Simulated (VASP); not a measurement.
**Cu5C2: single point with PBE**

The system is Cu5C2, a slab with vacuum.

```
Cu C
1.0
     2.55600    0.00000    0.00000
    -1.27800    2.21356    0.00000
     0.00000    0.00000   25.34800
Cu C
5 2
Cartesian
  0.0000 0.0000 6.5000
  0.0000 1.4757 8.5870
  1.2780 0.7379 10.6740
  0.0000 0.0000 12.7610
  0.0000 1.4757 14.8480
  0.0000 1.4757 18.8480
  1.2780 0.7379 18.8480
```

The cell was built by a generator and needn't be a form met in nature.

* Program: VASP 6.6.1
* Task: single point
* Functional: PBE
* Potentials or basis: VASP PAW PBE potentials, release 64 (Cu, C)
* Cutoff: 520 eV
* k mesh: 12 × 12 × 1
* Occupations: fermi-dirac, width 0.05 eV
* Spin: no spin polarisation
* Further INCAR settings: ALGO = Normal; EDIFF = 1e-06

```yaml
Largest_force: 0.009 eV/Å
Band_gap_on_the_k_mesh: none (metal or under the smearing width)
```

Forces on the atoms (eV/Å):
```
Cu   0.000  0.000  0.002
Cu   0.000  0.000  0.008
Cu   0.000  0.000  0.002
Cu   0.000  0.000 -0.009
Cu   0.000  0.000 -0.008
C    0.000  0.000  0.001
C    0.000  0.000  0.004
```

Levels at points of the mesh, in eV from the Fermi level:
```csv
k point,band 29,band 30,band 31,band 32,band 33,band 34,band 35,band 36
"(0.00, 0.00, 0.00)",-1.89,-1.68,-1.68,-1.58,-1.58,-0.97,-0.26,3.90
"(0.50, 0.00, 0.00)",-1.34,-0.33,0.53,1.10,1.43,1.57,1.68,4.17
```

It took 3.1 min on 1 thread of Intel(R) Xeon(R) Platinum 8488C (Sapphire Rapids) (shared host), peak memory 0.29 GiB.
